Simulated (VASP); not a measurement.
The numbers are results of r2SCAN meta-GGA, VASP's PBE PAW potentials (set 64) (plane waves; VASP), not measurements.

VASP input:

### POSCAR
```
Sn
1
   -3.3071890835     3.3071890835     1.7883622822
    3.3071890835    -3.3071890835     1.7883622822
    3.3071890835     3.3071890835    -1.7883622822
Sn
2
Direct
  0.2500000000   0.7500000000   0.5000000000
  0.0000000000   0.0000000000   0.0000000000
```

### KPOINTS
```
kpoints
0
G
 12 12 12
0 0 0
```

INCAR:
```
ALGO = Normal
EDIFF = 1E-6
EDIFFG = -0.02
ENCUT = 500
IBRION = 2
ISIF = 3
ISMEAR = 1
LASPH = .TRUE.
LCHARG = .FALSE.
LMAXMIX = 4
LMIXTAU = .TRUE.
LREAL = .FALSE.
LWAVE = .FALSE.
METAGGA = R2SCAN
NELM = 100
NSW = 40
PREC = Accurate
PSTRESS = 450
SIGMA = 0.1
SYSTEM = Sn
```

POTCAR, in this order: Sn_d (PBE.64 set). Program: vasp_std.

The resulting files:

File OSZICAR:
```
       N       E                     dE             d eps       ncg     rms          rms(c)
DAV:   1     0.156000933853E+03    0.15600E+03   -0.14937E+04  5872   0.209E+03
DAV:   2    -0.338338317831E+02   -0.18983E+03   -0.18788E+03  5878   0.427E+02
DAV:   3    -0.520990684766E+02   -0.18265E+02   -0.18092E+02  6728   0.143E+02
DAV:   4    -0.527078624316E+02   -0.60879E+00   -0.60728E+00  6468   0.281E+01
DAV:   5    -0.527339585813E+02   -0.26096E-01   -0.26095E-01  7852   0.542E+00    0.232E+00
DAV:   6    -0.496546968678E+02    0.30793E+01   -0.13311E+00  6140   0.209E+01    0.127E+00
DAV:   7    -0.479843463802E+02    0.16704E+01   -0.23969E-01  5912   0.534E+00    0.561E-01
DAV:   8    -0.484527330090E+02   -0.46839E+00   -0.38918E-01  5898   0.388E+00    0.424E-01
DAV:   9    -0.484140005717E+02    0.38732E-01   -0.30266E-02  5964   0.179E+00    0.243E-01
DAV:  10    -0.483885070412E+02    0.25494E-01   -0.38520E-02  5954   0.154E+00    0.981E-02
DAV:  11    -0.484172492040E+02   -0.28742E-01   -0.38041E-02  5888   0.126E+00    0.244E-02
DAV:  12    -0.484156879654E+02    0.15612E-02   -0.17490E-03  6264   0.373E-01    0.293E-02
DAV:  13    -0.484177308268E+02   -0.20429E-02   -0.75767E-04  5916   0.200E-01    0.110E-02
DAV:  14    -0.484181131244E+02   -0.38230E-03   -0.10188E-04  6100   0.714E-02    0.683E-03
DAV:  15    -0.484182739982E+02   -0.16087E-03   -0.15405E-04  5920   0.879E-02    0.102E-02
DAV:  16    -0.484183550664E+02   -0.81068E-04   -0.43587E-05  6444   0.781E-02    0.269E-03
DAV:  17    -0.484183509420E+02    0.41245E-05   -0.27477E-06  5006   0.155E-02    0.211E-03
DAV:  18    -0.484183560915E+02   -0.51495E-05   -0.25888E-06  4602   0.110E-02    0.932E-04
DAV:  19    -0.484183592390E+02   -0.31475E-05   -0.56711E-07  3092   0.656E-03    0.245E-04
DAV:  20    -0.484183597466E+02   -0.50766E-06   -0.78812E-07  4130   0.671E-03
   1 F= -.26443026E+02 E0= -.26442890E+02  d E =-.264430E+02
       N       E                     dE             d eps       ncg     rms          rms(c)
```

OUTCAR:
```
------------------------ aborting loop because EDIFF is reached ----------------------------------------
  FORCE on cell =-STRESS in cart. coord.  units (eV):
  Direction    XX          YY          ZZ          XY          YZ          ZX
  --------------------------------------------------------------------------------------
  Total       -4.1381859     -4.1381859     -3.8106298      0.0000000      0.0000000      0.0000000
  in kB      -84.7397218    -84.7397218    -78.0321901      0.0000000      0.0000000      0.0000000
  external PRESSURE =    -532.5038779 kB  Pullay stress =     450.0000000 kB
  volume of cell :       78.24
      direct lattice vectors                 reciprocal lattice vectors
    -3.307189083  3.307189083  1.788362282     0.000000000  0.151185792  0.279585409
     3.307189083 -3.307189083  1.788362282     0.151185792  0.000000000  0.279585409
     3.307189083  3.307189083 -1.788362282     0.151185792  0.151185792  0.000000000
 POSITION                                       TOTAL-FORCE (eV/Angst)
 -----------------------------------------------------------------------------------
      3.30719     -0.00000      0.89418         0.000000     -0.000000      0.000000
      0.00000      0.00000      0.00000        -0.000000      0.000000     -0.000000
 -----------------------------------------------------------------------------------
    total drift:                                0.000000     -0.000000      0.000000
  FREE ENERGIE OF THE ION-ELECTRON SYSTEM (eV)
  ---------------------------------------------------
  free  energy   TOTEN  =       -48.4183597466 eV

  energy  without entropy=      -48.4179506481  energy(sigma->0) =      -48.41822338
  enthalpy is  TOTEN    =       -26.4430261843 eV   P V=       21.9753335623
```
(Selected blocks of OUTCAR.)

### stdout
```
...
DAV:   4    -0.527078624316E+02   -0.60879E+00   -0.60728E+00  6468   0.281E+01
DAV:   5    -0.527339585813E+02   -0.26096E-01   -0.26095E-01  7852   0.542E+00    0.232E+00
DAV:   6    -0.496546968678E+02    0.30793E+01   -0.13311E+00  6140   0.209E+01    0.127E+00
DAV:   7    -0.479843463802E+02    0.16704E+01   -0.23969E-01  5912   0.534E+00    0.561E-01
DAV:   8    -0.484527330090E+02   -0.46839E+00   -0.38918E-01  5898   0.388E+00    0.424E-01
DAV:   9    -0.484140005717E+02    0.38732E-01   -0.30266E-02  5964   0.179E+00    0.243E-01
DAV:  10    -0.483885070412E+02    0.25494E-01   -0.38520E-02  5954   0.154E+00    0.981E-02
DAV:  11    -0.484172492040E+02   -0.28742E-01   -0.38041E-02  5888   0.126E+00    0.244E-02
DAV:  12    -0.484156879654E+02    0.15612E-02   -0.17490E-03  6264   0.373E-01    0.293E-02
DAV:  13    -0.484177308268E+02   -0.20429E-02   -0.75767E-04  5916   0.200E-01    0.110E-02
DAV:  14    -0.484181131244E+02   -0.38230E-03   -0.10188E-04  6100   0.714E-02    0.683E-03
DAV:  15    -0.484182739982E+02   -0.16087E-03   -0.15405E-04  5920   0.879E-02    0.102E-02
DAV:  16    -0.484183550664E+02   -0.81068E-04   -0.43587E-05  6444   0.781E-02    0.269E-03
DAV:  17    -0.484183509420E+02    0.41245E-05   -0.27477E-06  5006   0.155E-02    0.211E-03
DAV:  18    -0.484183560915E+02   -0.51495E-05   -0.25888E-06  4602   0.110E-02    0.932E-04
DAV:  19    -0.484183592390E+02   -0.31475E-05   -0.56711E-07  3092   0.656E-03    0.245E-04
DAV:  20    -0.484183597466E+02   -0.50766E-06   -0.78812E-07  4130   0.671E-03
   1 F= -.26443026E+02 E0= -.26442890E+02  d E =-.264430E+02
 curvature:   0.00 expect dE= 0.000E+00 dE for cont linesearch  0.000E+00
 trial: gam= 0.00000 g(F)=  0.133E-46 g(S)=  0.489E+02 ort = 0.000E+00 (trialstep = 0.100E+01)
 search vector abs. value=  0.489E+02
 bond charge predicted
       N       E                     dE             d eps       ncg     rms          rms(c)

 -----------------------------------------------------------------------------
|                                                                             |
|     EEEEEEE  RRRRRR   RRRRRR   OOOOOOO  RRRRRR      ###     ###     ###     |
|     E        R     R  R     R  O     O  R     R     ###     ###     ###     |
|     E        R     R  R     R  O     O  R     R     ###     ###     ###     |
|     EEEEE    RRRRRR   RRRRRR   O     O  RRRRRR       #       #       #      |
|     E        R   R    R   R    O     O  R   R                               |
|     E        R    R   R    R   O     O  R    R      ###     ###     ###     |
|     EEEEEEE  R     R  R     R  OOOOOOO  R     R     ###     ###     ###     |
|                                                                             |
|     ERROR FEXCP: supplied Exchange-correletion table                        |
|      is too small, maximal index : 6830                                     |
|                                                                             |
|       ---->  I REFUSE TO CONTINUE WITH THIS SICK JOB ... BYE!!! <----       |
|                                                                             |
 -----------------------------------------------------------------------------
```

VASP stops with an error: ERROR FEXCP: supplied Exchange-correletion table is too small, maximal index : 6830 ----> I REFUSE TO CONTINUE WITH THIS SICK JOB ... BYE!!! <----

The run did not end as a converged relaxation.

The compound is Sn in the beta structure. The relaxation, set to an external pressure of 45 GPa, started from a strongly expanded cell (78.24 Å^3 for two atoms) and stopped after its first ionic step.
